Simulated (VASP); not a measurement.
## 1T-PbI2 monolayer and its bilayer

Aim: relax 1T-PbI2 monolayer, place its levels against the vacuum, then find how two sheets stack and bind.

Calculated with VASP 6.6.1; optB86b-vdW; plane waves and PAW (Pb, I), in the first sound run; inputs show where later runs differ.

This is a report of a sequence of runs, with most program output left out.

### 1. Starting point

The cell holds 3 atoms: 1 Pb and 2 I. Cell: a = 4.660 Å, b = 4.660 Å, c = 22.000 Å, α = 90.0°, β = 90.0°, γ = 120.0°. Vacuum lies along c.

Coordinates:

```xyz
3
Lattice="4.6600 0.0000 0.0000 -2.3300 4.0357 0.0000 0.0000 0.0000 22.0000" Properties=species:S:1:pos:R:3
Pb    0.0000    0.0000   11.0000
I     0.0000    2.6905    9.2000
I     2.3300    1.3452   12.8000
```

### 2. Relaxing the monolayer

The sheet's cell relaxes in its plane with the atoms, while the vacuum is kept.

File INCAR:

```
SYSTEM = PbI2
PREC = Normal
ENCUT = 350
EDIFF = 1E-06
NELM = 120
ISMEAR = 0
SIGMA = 0.03
LREAL = .FALSE.
ALGO = Normal
GGA = MK
AGGAC = 0
LUSE_VDW = .TRUE.
PARAM1 = 0.1234
PARAM2 = 1
LASPH = .TRUE.
NBANDS = 15
LORBIT = 11
LWAVE = .FALSE.
LCHARG = .FALSE.
KPAR = 4
IBRION = 2
NSW = 50
ISIF = 3
EDIFFG = -0.015
POTIM = 0.4
IDIPOL = 3
LDIPOL = .TRUE.
DIPOL = 0.5 0.5 0.5
LATTICE_CONSTRAINTS = .TRUE. .TRUE. .FALSE.
```

File POSCAR:

```
PbI2
1.0
    4.6600000000      0.0000000000      0.0000000000
   -2.3300000000      4.0356783816      0.0000000000
    0.0000000000      0.0000000000     22.0000000000
Pb I
1 2
Direct
    0.0000000000      0.0000000000      0.5000000000
    0.3333333333      0.6666666667      0.4181818182
    0.6666666667      0.3333333333      0.5818181818
```

File KPOINTS:

```
Automatic mesh
0
Gamma
9 9 1
0 0 0
```

The projector-augmented-wave data sets are Pb and I (PBE family, release 64).

The run is started by

```
> mpirun -np 4 vasp_std
```

It took 6.6 min on 4 MPI ranks of AMD EPYC 9R45, shared host; peak memory 2.3 GiB; 26 min of CPU time.

The gap is read on the k-mesh alone, so it is an upper bound where the band edges lie off the mesh. The PAW data sets were made with PBE, which is usual practice but a small mismatch for other functionals. The data set Pb keeps the semicore shell frozen, which is cheaper and a little less accurate. The run keeps the 12 symmetry operations of its start, so it cannot find a distortion of lower symmetry.

Relaxation path:

| step | energy less that of the first step (eV) | largest force (eV/Å) | pressure (GPa) | volume (Å³) |
| --- | --- | --- | --- | --- |
| 1 | 0.0000 | 0.1306 | -0.01 | 413.74 |
| 2 | -0.0027 | 0.1451 | 0.03 | 411.04 |
| 3 | -0.0075 | 0.1895 | 0.14 | 402.99 |
| 4 | -0.0080 | 0.2107 | 0.19 | 399.29 |
| 5 | -0.0098 | 0.1976 | 0.17 | 398.68 |
| 6 | -0.0144 | 0.1590 | 0.13 | 396.86 |
| 7 | -0.0204 | 0.0805 | 0.08 | 393.23 |
| 8 | -0.0199 | 0.0785 | -0.06 | 386.02 |
| 9 | -0.0223 | 0.0095 | 0.02 | 389.92 |
| 10 | -0.0223 | 0.0054 | 0.01 | 389.73 |

| cell as run | before | after | change |
| --- | --- | --- | --- |
| a (Å) | 4.660 | 4.523 | -2.9 % |
| b (Å) | 4.660 | 4.523 | -2.9 % |

The atoms that moved most (Å, along periodic axes as changes of fractional coordinates times the final cell, across vacuum about the mean position):

| atom | dx | dy | dz | length |
| --- | --- | --- | --- | --- |
| I3 | 0.000 | 0.000 | 0.114 | 0.114 |
| I2 | 0.000 | 0.000 | -0.114 | 0.114 |

Final coordinates:

```cif
data_structure
_symmetry_space_group_name_H-M 'P 1'
_symmetry_Int_Tables_number 1
_cell_length_a 4.5228
_cell_length_b 4.5228
_cell_length_c 22.0000
_cell_angle_alpha 90.000
_cell_angle_beta 90.000
_cell_angle_gamma 120.000
_cell_volume 389.73
loop_
_atom_site_label
_atom_site_type_symbol
_atom_site_fract_x
_atom_site_fract_y
_atom_site_fract_z
_atom_site_occupancy
Pb1 Pb 0.00000 0.00000 0.50000 1
I2 I 0.33333 0.66667 0.41301 1
I3 I 0.66667 0.33333 0.58699 1
```

Numbers from this step:

```
electronic cycles              : 91
electrons                      : 18
free energy (TOTEN)            : -1.911 eV
Fermi energy                   : -3.634 eV
metallic                       : no
dipole moment                  : 0, 0, 0 e·Å
gap on the k-mesh              : 2.576 eV
least direct gap on the k-mesh : 2.957 eV
```

The run ended after 10 ionic steps, 0.022 eV below its first step, once forces and stress met EDIFFG = -0.015.

### 3. A second relaxation

The plane waves were chosen for the start cell, so the relaxation is repeated from its end.

INCAR: that of step 2 with these lines changed.

```diff
@@ -21,3 +21,3 @@
 IBRION = 2
-NSW = 50
+NSW = 30
 ISIF = 3
```

File POSCAR:

```
PbI2
1.0
    4.5227807879      0.0000000000      0.0000000000
   -2.2613903940      3.9168430580      0.0000000000
    0.0000000000      0.0000000000     22.0000000000
Pb I
1 2
Direct
    0.0000000000      0.0000000000      0.5000000000
    0.3333333333      0.6666666667      0.4130072085
    0.6666666667      0.3333333333      0.5869927915
```

KPOINTS is that of step 2.

The run is started by

```
> mpirun -np 4 vasp_std
```

Wall time 75 s (4 MPI ranks); peak memory 2.2 GiB.

Little changed from the start: no atom moved by 0.005 Å and no cell edge by 0.1 %.

Numbers from this step:

```
electronic cycles   : 22
free energy (TOTEN) : -1.910 eV
Fermi energy        : -3.633 eV
gap on the k-mesh   : 2.575 eV
```

The start already met the threshold, so nothing moved.

### 4. Potential and states of the slab

A static run writes the electrostatic potential without exchange and correlation (LVHAR), which is flat in the vacuum and gives the level to count from. The dipole correction cancels the field that unlike faces would set up across the vacuum.

File INCAR:

```
SYSTEM = PbI2
PREC = Normal
ENCUT = 350
EDIFF = 1E-06
NELM = 120
ISMEAR = 0
SIGMA = 0.03
LREAL = .FALSE.
ALGO = Fast
GGA = MK
AGGAC = 0
LUSE_VDW = .TRUE.
PARAM1 = 0.1234
PARAM2 = 1
LASPH = .TRUE.
NBANDS = 15
LORBIT = 11
LWAVE = .FALSE.
LCHARG = .TRUE.
IDIPOL = 3
LDIPOL = .TRUE.
DIPOL = 0.5 0.5 0.5
LVHAR = .TRUE.
LVACPOTAV = .TRUE.
NEDOS = 1500
LELF = .TRUE.
```

POSCAR is that of step 3.

KPOINTS is that of step 3.

File KPOINTS_OPT:

```
Line mode
14
Line-mode
Reciprocal
  0.00000000   0.00000000   0.00000000 GAMMA
  0.50000000   0.00000000   0.00000000 M

  0.50000000   0.00000000   0.00000000 M
  0.33333333   0.33333333   0.00000000 K

  0.33333333   0.33333333   0.00000000 K
  0.00000000   0.00000000   0.00000000 GAMMA
```

The run is started by

```
> mpirun -np 4 vasp_std
```

It took 32 s on 4 MPI ranks; peak memory 1.1 GiB; 2.1 min of CPU time.

This step gave:

* electronic cycles: 20
* Fermi energy: -3.643 eV
* least gap on mesh and path: 2.575 eV
* least direct gap on mesh and path: 2.924 eV
* vacuum levels: 2.658, 2.658 eV
* ionisation potentials of the upper and lower face: 6.430, 6.430 eV
* electron affinities of the upper and lower face: 3.855, 3.855 eV

The electronic bands at the labelled points (eV, zero at the valence-band top; v1 is the highest filled band, c1 the lowest empty one):

| point | v4 | v3 | v2 | v1 | c1 | c2 | c3 | c4 |
| --- | --- | --- | --- | --- | --- | --- | --- | --- |
| Γ | -0.75 | -0.52 | -0.52 | -0.38 | 2.58 | 3.48 | 3.48 | 5.31 |
| 0.54 of the way | -1.32 | -0.98 | -0.57 | -0.20 | 3.12 | 3.88 | 4.02 | 5.87 |
| M | -1.63 | -0.98 | -0.68 | -0.63 | 3.22 | 4.01 | 4.08 | 5.62 |
| 0.54 of the way | -1.95 | -0.97 | -0.94 | -0.29 | 3.67 | 3.80 | 4.25 | 6.23 |
| K | -2.24 | -0.99 | -0.99 | -0.23 | 3.78 | 3.78 | 4.51 | 7.16 |
| 0.46 of the way | -1.39 | -1.02 | -0.78 | -0.07 | 3.54 | 3.65 | 4.08 | 6.19 |
| Γ | -0.75 | -0.52 | -0.52 | -0.38 | 2.58 | 3.48 | 3.48 | 5.31 |

Of the projections kept (Pb, I), the largest for each band there; the rest of the weight can lie on other orbitals:

| point | v4 | v3 | v2 | v1 | c1 | c2 | c3 | c4 |
| --- | --- | --- | --- | --- | --- | --- | --- | --- |
| Γ | I 0.85 | I 0.96 | I 0.96 | I 0.77 | Pb 0.79 | Pb 0.85 | Pb 0.85 | I 0.67 |
| M | I 0.73 | I 0.92 | I 0.96 | I 0.82 | Pb 0.64 | Pb 0.72 | Pb 0.68 | Pb 0.54 |
| K | I 0.69 | I 0.96 | I 0.96 | I 0.80 | Pb 0.63 | Pb 0.63 | Pb 0.69 | I 0.71 |
| Γ | I 0.85 | I 0.96 | I 0.96 | I 0.77 | Pb 0.79 | Pb 0.85 | Pb 0.85 | I 0.67 |

Zero at the Fermi level. Planar average of the electrostatic potential against height:

| height (Å) | planar average of the electrostatic potential (eV) |
| --- | --- |
| 0 | 6.30 |
| 1 | 6.30 |
| 2 | 6.30 |
| 3 | 6.30 |
| 4 | 6.30 |
| 5 | 6.30 |
| 6 | 6.30 |
| 7 | 6.20 |
| 8 | 4.49 |
| 9 | -8.21 |
| 10 | -0.682 |
| 11 | -3.94 |
| 12 | -0.682 |
| 13 | -8.21 |
| 14 | 4.49 |
| 15 | 6.20 |
| 16 | 6.30 |
| 17 | 6.30 |
| 18 | 6.30 |
| 19 | 6.30 |
| 20 | 6.30 |
| 21 | 6.30 |

Density of states in the PAW spheres, an atom over height of the layer and energy from the Fermi level.

Values in states/eV, 22 rows by 3 columns, each cell a mean:
```
0.00 0.00 0.00
0.16 0.07 0.16
0.95 0.45 0.95
1.44 0.20 1.44
1.73 0.31 1.73
0.74 0.41 0.74
0.92 0.65 0.92
0.56 0.48 0.56
0.46 0.44 0.46
0.09 0.09 0.09
0.00 0.00 0.00
0.00 0.00 0.00
0.00 0.00 0.00
0.00 0.00 0.00
0.00 0.00 0.00
0.00 0.00 0.00
0.00 0.00 0.00
0.00 0.00 0.00
0.01 0.08 0.01
0.15 1.62 0.15
0.10 2.19 0.10
0.00 0.00 0.00
```
Columns: height of the layer (Å) from 9.1 to 12.9; rows upwards: energy from the Fermi level (eV) from -7.9 to 0.5.

Valence density in the ca plane at fractional y = 0.000, with atoms of Pb within 0.2 Å of it. It is the smooth field of the valence electrons, not physical close to the nuclei.

Ten even steps from '0' (0.00 e/Å³) to '9' (0.25 e/Å³), each cell a mean:
```
00000000000000000001248877885210000000000000
00000000000000000011247888874211000000000000
00000000000000000122335677654322100000000000
00000000000000001245544444444554210000000000
00000000000000001368864222246786410000000000
00000000000000002479974211247998420000000000
00000000000000002479964211246897420000000000
00000000000000001356654333345665310000000000
00000000000000000123444555544432100000000000
00000000000000000012236888864221000000000000
00000000000000000001247887874210000000000000
00000000000000000000248866885210000000000000
```
Columns run along c (16.0 Å, from fractional 0.09 to 0.82 of the cell), rows up along a (4.5 Å). Atoms in or near the plane, at fractional coordinates: Pb at (0.50, 0.00).

ELF in the ca plane at fractional y = 0.000, with atoms of Pb within 0.2 Å of it. It is the smooth field of the valence electrons, not physical close to the nuclei.

Ten even steps from '0' (0.00) to '9' (0.98), each cell a mean:
```
00000000000000000000149999996100000000000000
00000000000000000000127999973100000000000000
00000000000000001233223688742233210000000000
00000000000000123566542233223566542100000000
00000000000000135778764110136787764200000000
00111000000001246788875200157888764210000000
00100000000000246788875200146788764210000000
00000000000000134677753111135677653100000000
00000000000000012455432466422455431000000000
00000000000000000111125899862111100000000000
00000000000000000000138999985100000000000000
00000000000000000000159999996100000000000000
```
Columns run along c (16.0 Å, from fractional 0.09 to 0.82 of the cell), rows up along a (4.5 Å). Atoms in or near the plane, at fractional coordinates: Pb at (0.50, 0.00).

The map of layer states is cut here 0.5 eV above the Fermi level, so it leaves out the states above that.

The vacuum level lies 6.43 eV above the highest filled level at the upper face; both faces agree, as the slab has next to no dipole.

The program found no field-free point at its default tolerance, but its printed level agrees with the flat part of the planar average.

### 5. The slab in a field, field -0.1

A field across the slab, with the atoms held, gives the electronic response: the dipole changes linearly with the field, and the energy has a linear term from the slab's own dipole and a quadratic one from its polarisability.

INCAR: that of step 4 with these lines changed.

```diff
@@ -18,3 +18,4 @@
 LWAVE = .FALSE.
-LCHARG = .TRUE.
+LCHARG = .FALSE.
+KPAR = 4
 IDIPOL = 3
@@ -22,5 +23,2 @@
 DIPOL = 0.5 0.5 0.5
-LVHAR = .TRUE.
-LVACPOTAV = .TRUE.
-NEDOS = 1500
-LELF = .TRUE.
+EFIELD = -0.1
```

POSCAR is that of step 4.

KPOINTS is that of step 4.

The run is started by

```
> mpirun -np 4 vasp_std
```

Elapsed: 69 s, on 4 MPI ranks; peak memory 2.2 GiB; 4.5 min of CPU time.

This step gave:

* free energy (TOTEN): -1.913 eV
* Fermi energy: -3.613 eV
* dipole moment: 0, 0, -0.05643 e·Å
* least direct gap on the k-mesh: 2.956 eV

VASP counts the dipole in electrons times Å, so a positive number points the physical dipole along −c. A positive EFIELD is likewise a physical field along −c.

Energy at zero smearing: -1.91292 eV.

### 6. The slab in a field, field 0.1

INCAR: that of step 5 with these lines changed.

```diff
@@ -23,2 +23,2 @@
 DIPOL = 0.5 0.5 0.5
-EFIELD = -0.1
+EFIELD = 0.1
```

POSCAR is that of step 5.

KPOINTS is that of step 5.

The run is started by

```
> mpirun -np 4 vasp_std
```

Wall time 69 s (4 MPI ranks); peak memory 2.2 GiB; 4.5 min of CPU time.

Numbers from this step:

```yaml
dipole_moment: 0, 0, 0.05643 e·Å
```

Energy at zero smearing: -1.91292 eV.

### 7. With spin-orbit coupling

This step: optB86b-vdW, spin-orbit coupling; plane waves and PAW (Pb, I) (VASP 6.6.1).

For heavy elements spin-orbit coupling shifts the highest filled levels.

INCAR: that of step 6 with these lines changed.

```diff
@@ -15,4 +15,7 @@
 LASPH = .TRUE.
-NBANDS = 15
-LORBIT = 11
+LNONCOLLINEAR = .TRUE.
+MAGMOM = 0 0 0 0 0 0 0 0 0
+NBANDS = 30
+GGA_COMPAT = .FALSE.
+LSORBIT = .TRUE.
 LWAVE = .FALSE.
@@ -23,2 +26 @@
 DIPOL = 0.5 0.5 0.5
-EFIELD = 0.1
```

POSCAR is that of step 6.

KPOINTS is that of step 6.

KPOINTS_OPT is that of step 4.

The run is started by

```
> mpirun -np 4 vasp_ncl
```

Run time: 3.5 min. Hardware: 4 MPI ranks; peak memory 4.1 GiB.

VASP adds spin-orbit coupling inside the spheres on scalar-relativistic partial waves, which describe the 6p1/2 states imperfectly, so such gaps can be off by a tenth of an eV or more.

Numbers from this step:

```
electronic cycles                 : 24
free energy (TOTEN)               : -2.370 eV
Fermi energy                      : -3.471 eV
least gap on mesh and path        : 1.922 eV
least direct gap on mesh and path : 2.163 eV
dipole moment                     : 0, 0, 0 e·Å
```

On-site spin-orbit energy by atom:

| atom | on-site spin-orbit energy (eV) |
| --- | --- |
| Pb1 | -0.387 |
| I2 | -0.283 |
| I3 | -0.283 |

Electronic bands along the path, in eV, zero at the valence-band top; v1 is the highest filled band, c1 the lowest empty one:

| point | v4 | v3 | v2 | v1 | c1 | c2 | c3 | c4 |
| --- | --- | --- | --- | --- | --- | --- | --- | --- |
| Γ | -0.31 | -0.31 | -0.25 | -0.25 | 1.92 | 1.92 | 3.26 | 3.26 |
| 0.54 of the way | -0.59 | -0.59 | -0.17 | -0.17 | 2.63 | 2.63 | 3.78 | 3.78 |
| M | -0.68 | -0.68 | -0.48 | -0.48 | 2.79 | 2.79 | 3.87 | 3.87 |
| 0.54 of the way | -0.86 | -0.86 | -0.32 | -0.32 | 3.08 | 3.08 | 3.93 | 3.93 |
| K | -1.04 | -1.04 | -0.26 | -0.26 | 3.18 | 3.18 | 3.96 | 3.96 |
| 0.46 of the way | -0.75 | -0.75 | -0.11 | -0.11 | 2.85 | 2.85 | 3.84 | 3.84 |
| Γ | -0.31 | -0.31 | -0.25 | -0.25 | 1.92 | 1.92 | 3.26 | 3.26 |

### 8. A rigid stacking

This step: optB86b-vdW; plane waves and PAW (Pb, I) (VASP 6.6.1).

System of this step: bilayer of 1T-PbI2 monolayer. The cell holds 6 atoms: 2 Pb and 4 I. Cell: a = 4.523 Å, b = 4.523 Å, c = 27.755 Å, α = 90.0°, β = 90.0°, γ = 120.0°. upper sheet same orientation, shifted by (0.00, 0.00). Vacuum lies along c.

Two rigid sheets are set at a typed distance in several high-symmetry stackings, to find where to start. The upper sheet is shifted or turned in the plane and never flipped over.

File INCAR:

```
SYSTEM = PbI2
PREC = Normal
ENCUT = 350
EDIFF = 1E-05
NELM = 120
ISMEAR = 0
SIGMA = 0.03
LREAL = .FALSE.
ALGO = Fast
GGA = MK
AGGAC = 0
LUSE_VDW = .TRUE.
PARAM1 = 0.1234
PARAM2 = 1
LASPH = .TRUE.
NBANDS = 24
LORBIT = 11
LWAVE = .FALSE.
LCHARG = .FALSE.
KPAR = 4
IDIPOL = 3
LDIPOL = .TRUE.
DIPOL = 0.5 0.5 0.5
```

File POSCAR:

```
PbI2
1.0
    4.5227807879      0.0000000000      0.0000000000
   -2.2613903940      3.9168430580      0.0000000000
    0.0000000000      0.0000000000     27.7553656520
Pb I
2 4
Direct
    0.0000000000      0.0000000000      0.3752010200
    0.0000000000      0.0000000000      0.6247989800
    0.3333333300      0.6666666700      0.3062470900
    0.6666666700      0.3333333300      0.4441549400
    0.3333333300      0.6666666700      0.5558450600
    0.6666666700      0.3333333300      0.6937529100
```

KPOINTS is that of step 7.

The run is started by

```
> mpirun -np 4 vasp_std
```

The job ended after 57 s (4 MPI ranks; peak memory 2.6 GiB; 3.7 min of CPU time).

This step gave:

| Property | Result |
| --- | --- |
| electronic cycles | 14 |
| electrons | 36 |
| free energy (TOTEN) | -4.071 eV |
| Fermi energy | -1.982 eV |
| gap on the k-mesh | 2.409 eV |
| least direct gap on the k-mesh | 2.409 eV |

Force by atom:

| atom | x (eV/Å) | y (eV/Å) | z (eV/Å) | size |
| --- | --- | --- | --- | --- |
| Pb1 | 0.0000 | 0.0000 | -0.0085 | 0.0085 |
| Pb2 | 0.0000 | 0.0000 | 0.0085 | 0.0085 |
| I3 | 0.0000 | 0.0000 | -0.0029 | 0.0029 |
| I4 | 0.0000 | 0.0000 | -0.0538 | 0.0538 |
| I5 | 0.0000 | 0.0000 | 0.0538 | 0.0538 |
| I6 | 0.0000 | 0.0000 | 0.0029 | 0.0029 |

Energy at zero smearing: -4.07077 eV.

### 9. A rigid stacking

INCAR is that of step 8.

File POSCAR:

```
PbI2
1.0
    4.5227807879      0.0000000000      0.0000000000
   -2.2613903940      3.9168430580      0.0000000000
    0.0000000000      0.0000000000     27.7553656520
Pb I
2 4
Direct
    0.0000000000      0.0000000000      0.3752010200
    0.3333333300      0.6666666700      0.6247989800
    0.3333333300      0.6666666700      0.3062470900
    0.6666666700      0.3333333300      0.4441549400
    0.6666666700      0.3333333300      0.5558450600
    0.0000000000      1.0000000000      0.6937529100
```

KPOINTS is that of step 8.

The run is started by

```
> mpirun -np 4 vasp_std
```

Elapsed: 53 s, on 4 MPI ranks; peak memory 2.6 GiB.

Energy at zero smearing: -3.49966 eV.

### 10. A rigid stacking

INCAR is that of step 9.

File POSCAR:

```
PbI2
1.0
    4.5227807879      0.0000000000      0.0000000000
   -2.2613903940      3.9168430580      0.0000000000
    0.0000000000      0.0000000000     27.7553656520
Pb I
2 4
Direct
    0.0000000000      0.0000000000      0.3752010200
    0.6666666700      0.3333333300      0.6247989800
    0.3333333300      0.6666666700      0.3062470900
    0.6666666700      0.3333333300      0.4441549400
    1.0000000000      0.0000000000      0.5558450600
    0.3333333300      0.6666666700      0.6937529100
```

KPOINTS is that of step 9.

The run is started by

```
> mpirun -np 4 vasp_std
```

It took 57 s on 4 MPI ranks; peak memory 2.6 GiB.

Energy at zero smearing: -4.06145 eV.

### 11. A rigid stacking

INCAR is that of step 10.

File POSCAR:

```
PbI2
1.0
    4.5227807879      0.0000000000      0.0000000000
   -2.2613903940      3.9168430580      0.0000000000
    0.0000000000      0.0000000000     27.7553656520
Pb I
2 4
Direct
    0.0000000000      0.0000000000      0.3752010200
    0.0000000000      0.0000000000      0.6247989800
    0.3333333300      0.6666666700      0.3062470900
    0.6666666700      0.3333333300      0.4441549400
    0.6666666700      0.3333333300      0.5558450600
    0.3333333300      0.6666666700      0.6937529100
```

KPOINTS is that of step 10.

The run is started by

```
> mpirun -np 4 vasp_std
```

Run time: 57 s. Hardware: 4 MPI ranks; peak memory 2.6 GiB.

Energy at zero smearing: -3.48990 eV.

### 12. A rigid stacking

INCAR is that of step 11.

File POSCAR:

```
PbI2
1.0
    4.5227807879      0.0000000000      0.0000000000
   -2.2613903940      3.9168430580      0.0000000000
    0.0000000000      0.0000000000     27.7553656520
Pb I
2 4
Direct
    0.0000000000      0.0000000000      0.3752010200
    0.3333333300      0.6666666700      0.6247989800
    0.3333333300      0.6666666700      0.3062470900
    0.6666666700      0.3333333300      0.4441549400
    0.0000000000      1.0000000000      0.5558450600
    0.6666666700      0.3333333300      0.6937529100
```

KPOINTS is that of step 11.

The run is started by

```
> mpirun -np 4 vasp_std
```

The job ended after 57 s (4 MPI ranks; peak memory 2.6 GiB).

Energy at zero smearing: -4.06843 eV.

(Part 1 of 2 ends here.)

[Lines on the potential files, build, host, timing and source positions are cut from VASP's logs without a mark.]

[Logs are printed without paths, hosts, clocks, repeated set-up lines and the standing remarks that a program may print on its own settings, such as how far it seeks lower states.]

[Hosts, paths, dates, database ids (printed as entryN), source tags and the programs' standing remarks are cut or masked in the printed files.]

[Runs that stopped without an error message from VASP are left out.]

[In band tables of VASP the shares of atoms and orbitals are scaled to a sum of 1 inside the atoms' spheres.]
